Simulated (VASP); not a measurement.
VASP runs on TiC (rock salt) share one base input (PBE GGA, plane waves, VASP's PBE PAW potentials (set 64)) and change the settings named in each case.

**INCAR**
```
SYSTEM = TiC
PREC = Accurate; ENCUT = 520; LREAL = .FALSE.
LASPH = .TRUE.
EDIFF = 1E-6; NELM = 100; ALGO = Normal
LMAXMIX = 4
ISMEAR = 1; SIGMA = 0.1
GGA = PE
ISIF = 2
LWAVE = .FALSE.; LCHARG = .FALSE.
```

### POSCAR
```
TiC
2.20830
  0.0000000000   1.0000000000   1.0000000000
  1.0000000000   0.0000000000   1.0000000000
  1.0000000000   1.0000000000   0.0000000000
Ti C
1 1
Cartesian
  0.0000000000   0.0000000000   0.0000000000
  1.0000000000   1.0000000000   1.0000000000
```

KPOINTS:
```
Regular mesh
0
gamma
  13 13 13
```

POTCAR, in this order: Ti_sv C (PBE.64 set). Program: vasp_std.

```
change                                                                              E(σ→0) (eV/atom)  pressure (GPa)  −TS (eV)
----------------------------------------------------------------------------------  ----------------  --------------  --------
base run                                                                                     -9.3307          -12.59   -0.0002
LDAU = .TRUE., LDAUJ = 0 0, LDAUL = 2 -1, LDAUTYPE = 2, LDAUU = 1.0 0                        -8.9586          -10.26   -0.0002
LDAU = .TRUE., LDAUJ = 0 0, LDAUL = 2 -1, LDAUTYPE = 2, LDAUU = 2.0 0                        -8.5934           -7.90   -0.0003
LDAU = .TRUE., LDAUJ = 0 0, LDAUL = 2 -1, LDAUTYPE = 2, LDAUU = 3.0 0                        -8.2352               …   -0.0003
LDAU = .TRUE., LDAUJ = 0 0, LDAUL = 2 -1, LDAUTYPE = 2, LDAUU = 4.0 0                        -7.8841           -3.04   -0.0002
LDAU = .TRUE., LDAUJ = 0 0, LDAUL = 2 -1, LDAUTYPE = 2, LDAUU = 5.0 0                        -7.5401           -0.52   -0.0003
LDAU = .TRUE., LDAUJ = 0 0, LDAUL = 2 -1, LDAUTYPE = 2, LDAUU = 6.0 0                        -7.2035            2.10   -0.0002
LDAU = .TRUE., LDAUJ = 0 0, LDAUL = 2 -1, LDAUTYPE = 2, LDAUU = 8.0 0                        -6.5520            7.07   -0.0001
LDAU = .TRUE., LDAUJ = 0 0, LDAUL = 2 -1, LDAUTYPE = 2, LDAUU = 5.0 0, LMAXMIX = 2           -7.5401           -0.60   -0.0003
```

What belongs in the gaps?

- LDAU = .TRUE., LDAUJ = 0 0, LDAUL = 2 -1, LDAUTYPE = 2, LDAUU = 3.0 0, pressure (GPa): -5.48

Energies of different potentials or functionals have different zeros.

Left out are runs that ran out of time, are held back, or changed the cell or the kind of run, fixed moments of cells without a moment, rows past the twelfth, gaps on odd meshes, pressures of charged cells and columns that move by less than the noise.

The compound is TiC in the rock salt structure. The cell was not relaxed at this level.
